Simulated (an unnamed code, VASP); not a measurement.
# Cross-check of Al (Al wire along [100], 7 atoms a period) between VASP and the unnamed code

One calculation is typed for both programs; each brings its own data sets. How far apart do they land? Of the first pair: The structure shown is the start of the unnamed-code relaxation below; VASP solves that cell, so the two are compared at the walk's first step.

Program: the unnamed code. Level of theory: plane waves, with VASP 6.6.1 beside it; PBE. Results are calculated unless marked as measured.

## (1) Set-up

The cell holds 7 atoms: 7 Al. Its edges and angles: a = 10.840 Å, b = 10.840 Å, c = 4.040 Å, α = 90.0°, β = 90.0°, γ = 90.0°. Vacuum lies along a and b. The structure's axis is c.

Structure file:

```cif
data_structure
_symmetry_space_group_name_H-M 'P 1'
_symmetry_Int_Tables_number 1
_cell_length_a 10.8400
_cell_length_b 10.8400
_cell_length_c 4.0400
_cell_angle_alpha 90.000
_cell_angle_beta 90.000
_cell_angle_gamma 90.000
_cell_volume 474.72
loop_
_atom_site_label
_atom_site_type_symbol
_atom_site_fract_x
_atom_site_fract_y
_atom_site_fract_z
_atom_site_occupancy
Al1 Al 0.31365 0.68635 0.00000 1
Al2 Al 0.50000 0.50000 0.00000 1
Al3 Al 0.68635 0.68635 0.00000 1
Al4 Al 0.31365 0.50000 0.50000 1
Al5 Al 0.50000 0.31365 0.50000 1
Al6 Al 0.50000 0.68635 0.50000 1
Al7 Al 0.68635 0.50000 0.50000 1
```

## (2) the unnamed code: relaxation, PBE

The unnamed code runs on its default PAW (the set named soft_2) files.

The two programs are compared at the cell with which this relaxation starts, whose forces are those of its first step.

input.yaml

```yaml
crystal:
  lattice:
    - [10.84, 0.0, 0.0]
    - [0.0, 10.84, 0.0]
    - [0.0, 0.0, 4.04]
  atoms:
    - { symbol: Al, position: [0.313653137, 0.686346863, 0.0] }
    - { symbol: Al, position: [0.5, 0.5, 0.0] }
    - { symbol: Al, position: [0.686346863, 0.686346863, 0.0] }
    - { symbol: Al, position: [0.313653137, 0.5, 0.5] }
    - { symbol: Al, position: [0.5, 0.313653137, 0.5] }
    - { symbol: Al, position: [0.5, 0.686346863, 0.5] }
    - { symbol: Al, position: [0.686346863, 0.5, 0.5] }
kpoints:
  mp_grid: { grid: [1, 1, 20] }
scf:
  occupations: { method: fermi_dirac, width: 0.05 }
hamiltonian:
  xc: pbe
relax:
  cell: { fix: [a, b, alpha, beta, gamma] }
  max_steps: 60
```

Launch:

```
dft run input.yaml --threads 4 --pin off --max-ram 16384MiB --backend cpu --events-out ev --progress --plain --runs-dir out
```

Numbers of over 12 decimals in the logs are rounded to 6 here.

Output:

```text
Engine: dft, aarch64-unknown-linux-gnu
Pseudopotentials: kind: paw
Pseudopotential: Al, paw, valence charge 3, recommended cutoff 420 eV (normal), Al.paw
Functional definition: PBE
  parameter kappa = 0.804
  parameter beta = 0.066725
  exchange = pbe_x(kappa = kappa, mu = beta*pi^2/3)
  correlation = pbe_c(beta = beta)
Crystal: 7 atoms, lattice volume = 474.723 Å³
Basis set: ecut = 420 eV, 9341 PW (Γ), exchange–correlation on 150×150×60 points (8 copies of the dense FFT grid, shifted against one another)
Bands: 18, of which v1, the nominal top of the filled ones, is band 11 counted from 1 (10 counted from 0)
Symmetry: 4 space group operations
Space group: Pmm2 (ITA 25), of the structure as read, at distance tolerance 7.8e-5 Å
k-points: 11 of 20
Non-local potential: Al, projectors of the file, l = 0: 2, l = 1: 2, l = 2: 1
PAW form: soft (Blöchl's): semilocal exchange-correlation on the pseudo side does not see the compensation charge
PAW one-centre angular grid: Al, 110 points (default); XC on 64 Gauss nodes
Initial density: superposition of atomic densities (neutral atoms: chi_scale 0, normalization atom), corrected by the library's trained network
Initial wavefunctions: pseudopotential atomic-orbital guess
Functional: x = pbe(κ = 0.804, μ = 0.219515), c = pbe(β = 0.066725)
SCF iter   1: F=—  HF=-3756.088557 eV  |F-HF|=—  |Δ(HF+E_count)|=         —  Δρ=3.65e-3  dr2=3.58e-1  ethr=1.77e-3  ⟨swp⟩=9.9  Hψ=1469  notcnv=0
preconditioner: auto → LDOS  [metal: Δε(μ)=0.008 eV  Ē_g=5.029 eV  σ=0.050 eV  W_gap=0.04  n_scr=22 (ndim 8)  ℏωp=7.8 eV  f_vac=0.404  D(μ)=11.67/eV (n_scr^D=86)  β→1.0]
SCF iter   2: F=—  HF=-3756.051430 eV  |F-HF|=—  |Δ(HF+E_count)|=   3.71e-2  Δρ=1.80e-3  dr2=5.76e-2  ethr=1.71e-3  ⟨swp⟩=1.6  Hψ=297  notcnv=0  defer=6
SCF iter   3: F=—  HF=-3756.049931 eV  |F-HF|=—  |Δ(HF+E_count)|=   1.50e-3  Δρ=9.64e-4  dr2=3.20e-2  ethr=2.74e-4  ⟨swp⟩=2.3  Hψ=264  notcnv=0  defer=6
SCF iter   4: F=—  HF=-3756.046703 eV  |F-HF|=—  |Δ(HF+E_count)|=   3.23e-3  Δρ=3.44e-4  dr2=4.81e-3  ethr=1.52e-4  ⟨swp⟩=1.8  Hψ=207  notcnv=0  defer=6
SCF iter   5: F=—  HF=-3756.046451 eV  |F-HF|=—  |Δ(HF+E_count)|=   2.52e-4  Δρ=1.50e-4  dr2=8.96e-4  ethr=2.29e-5  ⟨swp⟩=1.8  Hψ=213  notcnv=0  defer=6
SCF iter   6: F=—  HF=-3756.046372 eV  |F-HF|=—  |Δ(HF+E_count)|=   7.92e-5  Δρ=6.33e-5  dr2=9.27e-5  ethr=4.27e-6  ⟨swp⟩=2.2  Hψ=259  notcnv=0  defer=6
SCF iter   7: F=—  HF=-3756.046060 eV  |F-HF|=—  |Δ(HF+E_count)|=   3.12e-4  Δρ=1.87e-5  dr2=8.21e-6  ethr=4.41e-7  ⟨swp⟩=2.5  Hψ=302  notcnv=0  defer=6
SCF iter   8: F=—  HF=-3756.046060 eV  |F-HF|=—  |Δ(HF+E_count)|=   1.29e-7  Δρ=7.77e-6  dr2=1.33e-6  ethr=3.91e-8  ⟨swp⟩=2.6  Hψ=303  notcnv=0  defer=6
SCF iter   9: F=—  HF=-3756.046060 eV  |F-HF|=—  |Δ(HF+E_count)|=   5.77e-8  Δρ=3.49e-6  dr2=2.36e-7  ethr=6.32e-9  ⟨swp⟩=2.1  Hψ=282  notcnv=0  defer=6
SCF iter  10: F=-3756.046059 eV  HF=-3756.046059 eV  |F-HF|=2.53e-8  |Δ(HF+E_count)|=   2.26e-8  Δρ=1.32e-6  dr2=3.56e-8  ethr=4.76e-10  ⟨swp⟩=5.0  Hψ=710  notcnv=0
SCF 1 converged in 10 iterations: F = -3756.046059 eV  dr2 = 3.56e-8
  greatest PAW one-centre occupation: 0.520 electrons in one spin orbital (limit 2), on the Al atom at site 4 (counted from 0), in its partial waves of l = 0
relax step   1: F+E_penalty+E_count = -3756.04605947 eV  Δ(F+E_penalty+E_count) = +0.000e0 eV  max|allowed force component| = 6.237e-1 eV/Å  Δτ_max = 0.0000 Å  P = -1.129 GPa  Ω = 474.723 Å³  fix = [a, b, alpha, beta, gamma]  reactions: a -0.296, b -1.059 GPa  (10 SCF iters, dr2 threshold 1.00e-7 eV, accepted)
[...]
relax step  18: F+E_penalty+E_count = -3758.64052414 eV  Δ(F+E_penalty+E_count) = +2.454e-3 eV  max|allowed force component| = 3.709e-3 eV/Å  Δτ_max = 0.0000 Å  P = +0.173 GPa  Ω = 307.798 Å³  fix = [a, b, alpha, beta, gamma]  reactions: a +0.457, b +0.128 GPa  stress off target by 6.73e-2 GPa on what of the cell is left free  SCF on the basis re-selected at this cell (its energy is not comparable with the rows above)  (5 SCF iters)
[...]
relax step  19: F+E_penalty+E_count = -3758.64062776 eV  Δ(F+E_penalty+E_count) = -1.036e-4 eV  max|allowed force component| = 2.912e-3 eV/Å  Δτ_max = 0.0038 Å  P = +0.185 GPa  Ω = 307.503 Å³  energy of the carried Pulay correction = +3.794e-5 eV  fix = [a, b, alpha, beta, gamma]  reactions: a +0.447, b +0.105 GPa  (5 SCF iters, dr2 threshold 1.13e-8 eV, accepted)
[...]
relax step  20: F+E_penalty+E_count = -3758.64057156 eV  Δ(F+E_penalty+E_count) = +5.620e-5 eV  max|allowed force component| = 2.952e-3 eV/Å  Δτ_max = 0.0000 Å  P = +0.184 GPa  Ω = 307.503 Å³  fix = [a, b, alpha, beta, gamma]  reactions: a +0.447, b +0.105 GPa  stress off target by 6.37e-4 GPa on what of the cell is left free  SCF on the basis re-selected at this cell (its energy is not comparable with the rows above)  (6 SCF iters)
basis re-selected at this cell: Δ(F+E_penalty+E_count) = +5.620e-5 eV, ΔP = -0.000 GPa vs the last step (what re-selecting the basis moved, of the pressure what is left beyond the Pulay correction that the steps carried, after the strain that the cell walked since its last selection, with what the two solves' SCF thresholds leave and, on support functions, any second-order correction that the steps lacked; it is no m [...]
SCF converged after 6 iterations
Free energy (F): -3758.640572 eV
Harris-Foulkes:  -3758.640572 eV  (|F-HF|=4.55e-13)
Internal energy: -3758.612186 eV  (E = F + TS)
E sigma→0 (E₀):  -3758.626379 eV
Entropy (-TS):   -0.028386 eV (-4.055 meV/atom)
Fermi energy:    0.573444 eV
--- Per-component energies (eV) ---
  E_band       = -69.316376
  E_kinetic    = 148.060633
  E_local      = -940.389583  (includes V_loc(G=0)·N_el)
  E_nonlocal   = 75.645558
  E_hartree    = 432.659647
  E_xc         = -270.301888
  E_vxc        = -191.939381  (∫ρ·V_xc dr)
  E_paw        = -3271.708314  (= ΣΔE_a)
  E_vpaw       = -26.012857  (= ΣTr[D̂ρ^β])
  E_aug_tail   = -0.000015  (compensation charges beyond the density's cutoff)
  E_ewald      = 67.421777
  E_smearing   = -0.028386  (= −TS)
  E_closure    = -0.000000  (closes the sum)
  Σ components = -3758.640572   (vs F -3758.640572, Δ=0.00e0)
--- Forces (eV/Å), atoms counted from 1 ---
  atom   1  Al     0.00121386    -0.00102397     0.00000000
  atom   2  Al     0.00000000     0.00065676     0.00000000
  atom   3  Al    -0.00121386    -0.00102397     0.00000000
  atom   4  Al     0.00183549     0.00045497     0.00000000
  atom   5  Al     0.00000000     0.00295198     0.00000000
  atom   6  Al     0.00000000    -0.00247001     0.00000000
  atom   7  Al    -0.00183549     0.00045497     0.00000000
  max |Σ_I F_I| component: 7.37e-7 eV/Å
--- Stress (GPa, compression-positive) ---
        0.447161       0.000000       0.000000
        0.000000       0.105180       0.000000
        0.000000       0.000000       0.000637
  P = ⅓ Tr σ = 0.1843 GPa (1.843 kbar)
--- Relaxed structure (18 steps of the walk, 17 accepted, 2 SCFs on fresh bases) ---
  F+E_penalty+E_count = -3758.64057156 eV   max|allowed force component| = 2.952e-3 eV/Å   (the final SCF, on the basis selected at the relaxed cell)
  cell:  # Å, volume = 307.5030 Å³
    - [10.84, 0.0, 0.0]
    - [0.0, 10.84, 0.0]
    - [0.0, 0.0, 2.616922]
  atoms:
    - { symbol: Al, position: [0.287713, 0.681182, 0.0] }
    - { symbol: Al, position: [0.5, 0.537283, 0.0] }
    - { symbol: Al, position: [0.712287, 0.681182, 0.0] }
    - { symbol: Al, position: [0.284203, 0.444367, 0.500000] }
    - { symbol: Al, position: [0.5, 0.302694, 0.500000] }
    - { symbol: Al, position: [0.5, 0.781617, 0.500000] }
    - { symbol: Al, position: [0.715797, 0.444367, 0.500000] }
```

The job ended after 46 s (4 threads of Arm Neoverse V1, shared host; peak memory 0.62 GiB).

## (3) VASP: single point, PBE, start cell, pair 1

The same cell, functional, mesh and smearing now go to VASP, with its own data sets.

Lines of VASP's logs that name or quote its potential files are left out.

INCAR

```
SYSTEM = Al
PREC = Accurate
ENCUT = 400
EDIFF = 1E-06
NELM = 120
ISMEAR = -1
SIGMA = 0.05
LREAL = .FALSE.
ALGO = Normal
GGA = PE
NBANDS = 17
LORBIT = 11
LWAVE = .FALSE.
LCHARG = .FALSE.
ISIF = 2
LASPH = .TRUE.
GGA_COMPAT = .FALSE.
KPAR = 2
```

POSCAR

```
Al
1.0
   10.8400000000      0.0000000000      0.0000000000
    0.0000000000     10.8400000000      0.0000000000
    0.0000000000      0.0000000000      4.0400000000
Al
7
Direct
    0.3136531365      0.6863468635      0.0000000000
    0.5000000000      0.5000000000      0.0000000000
    0.6863468635      0.6863468635      0.0000000000
    0.3136531365      0.5000000000      0.5000000000
    0.5000000000      0.3136531365      0.5000000000
    0.5000000000      0.6863468635      0.5000000000
    0.6863468635      0.5000000000      0.5000000000
```

KPOINTS

```
Automatic mesh
0
Gamma
1 1 20
0 0 0
```

Potentials, in the order of the species: Al (PBE family, release 64).

Launch:

```
mpirun -np 2 vasp_std
```

Output:

```text
[banner, memory and clock lines left out]
running    2 mpi-ranks, on    1 nodes
 distrk:  each k-point on    1 cores,    2 groups
 distr:  one band on    1 cores,    1 groups

 POSCAR found type information on POSCAR Al
 POSCAR found :  1 types and       7 ions
 LDA part: xc-table for (Slater+PW92), standard interpolation
 POSCAR, INCAR and KPOINTS ok, starting setup
 FFT: planning ... GRIDC
 FFT: planning ... GRID_SOFT
 FFT: planning ... GRID
 WAVECAR not read
 entering main loop
       N       E                     dE             d eps       ncg     rms          rms(c)
DAV:   1     0.511843945282E+02    0.51184E+02   -0.49413E+03   374   0.650E+02
DAV:   2    -0.181285406994E+02   -0.69313E+02   -0.67295E+02   526   0.109E+02
DAV:   3    -0.214678292906E+02   -0.33393E+01   -0.33033E+01   468   0.261E+01
DAV:   4    -0.215844938384E+02   -0.11666E+00   -0.11660E+00   636   0.604E+00
DAV:   5    -0.215875359838E+02   -0.30421E-02   -0.30421E-02   642   0.888E-01    0.405E+00
DAV:   6    -0.198650191738E+02    0.17225E+01   -0.68833E+00   439   0.738E+00    0.174E+00
DAV:   7    -0.197861477845E+02    0.78871E-01   -0.79889E-01   515   0.325E+00    0.812E-01
DAV:   8    -0.197603572825E+02    0.25791E-01   -0.60932E-02   553   0.111E+00    0.486E-01
DAV:   9    -0.197457318763E+02    0.14625E-01   -0.18554E-02   491   0.511E-01    0.264E-01
DAV:  10    -0.197414828224E+02    0.42491E-02   -0.97066E-03   460   0.343E-01    0.109E-01
DAV:  11    -0.197426072006E+02   -0.11244E-02   -0.31919E-03   417   0.248E-01    0.781E-02
DAV:  12    -0.197462118616E+02   -0.36047E-02   -0.19483E-03   384   0.212E-01    0.350E-02
DAV:  13    -0.197476400192E+02   -0.14282E-02   -0.44972E-04   413   0.114E-01    0.179E-02
DAV:  14    -0.197483385934E+02   -0.69857E-03   -0.15566E-04   383   0.790E-02    0.112E-02
DAV:  15    -0.197484926249E+02   -0.15403E-03   -0.57948E-05   408   0.383E-02    0.431E-03
DAV:  16    -0.197484931728E+02   -0.54790E-06   -0.83875E-06   481   0.148E-02
   1 F= -.19748493E+02 E0= -.19699720E+02  d E =-.975469E-01
```

[end of part 1 of 2]

[Lines on the potential files, build, host, timing and source positions are cut from VASP's logs without a mark.]

[Logs are printed without paths, hosts, clocks, repeated set-up lines and the standing remarks that a program may print on its own settings, such as how far it seeks lower states.]

[Hosts, paths, dates, database ids (printed as entryN), source tags and the programs' standing remarks are cut or masked in the printed files.]

[VASP runs that did not converge can be left out without a line of their own.]
